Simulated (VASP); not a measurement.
The system is Ni5C2, a slab with vacuum.

```
CELL_PARAMETERS angstrom
2.49200 0.00000 0.00000
-1.24600 2.15814 0.00000
0.00000 0.00000 23.25600
ATOMIC_POSITIONS crystal
Ni 0.00000 0.00000 0.27950
Ni 0.33333 0.66667 0.36696
Ni 0.66667 0.33333 0.45442
Ni 0.00000 0.00000 0.54188
Ni 0.33333 0.66667 0.62934
C 0.33333 0.66667 0.72050
C 0.66667 0.33333 0.72050
```

The cell was built by a generator and needn't be a form met in nature.

Base run:

| Item | Value |
| --- | --- |
| Program | VASP 6.6.1 |
| Functional | optB88-vdW |
| Potentials or basis | VASP PAW PBE potentials, release 64 (Ni, C) |
| Cutoff | 520 eV |
| k mesh | 12 × 12 × 1 |
| Occupations | fermi-dirac, width 0.05 eV |
| Spin | collinear spin, ferromagnetic start |
| Starting moments | [1.0, 1.0, 1.0, 1.0, 1.0, 0.0, 0.0] μB |

Its results: band gap on the k mesh none (metal or under the smearing width); net moment 2.86 μB per cell; site moments Ni +0.61, +0.64, +0.60, +0.56, +0.49; C -0.02, +0.03 μB; largest force 0.229 eV/Å.

Q: The run is repeated on the same cell with these changes: functional from optB88-vdW to vdW-DF2. What comes out?

A: Band gap on the k mesh none (metal or under the smearing width); net moment 2.71 μB per cell; site moments Ni +0.59, +0.61, +0.57, +0.52, +0.47; C -0.02, +0.04 μB; largest force 0.456 eV/Å.

Caveats: the PAW data sets were made with another functional, which shifts forces and pressure a little.

Wall-clock times with 7 atoms in the input: vdW-DF2 single point, 14 min; optB88-vdW single point, 26 min. They ran on one MPI rank of Intel Xeon Platinum 8488C (Sapphire Rapids). Launch command: `mpirun -np 1 vasp_std > vasp.out`. The times give a sense of scale, and aren't a controlled comparison. The hosts were shared, so the times are rough.
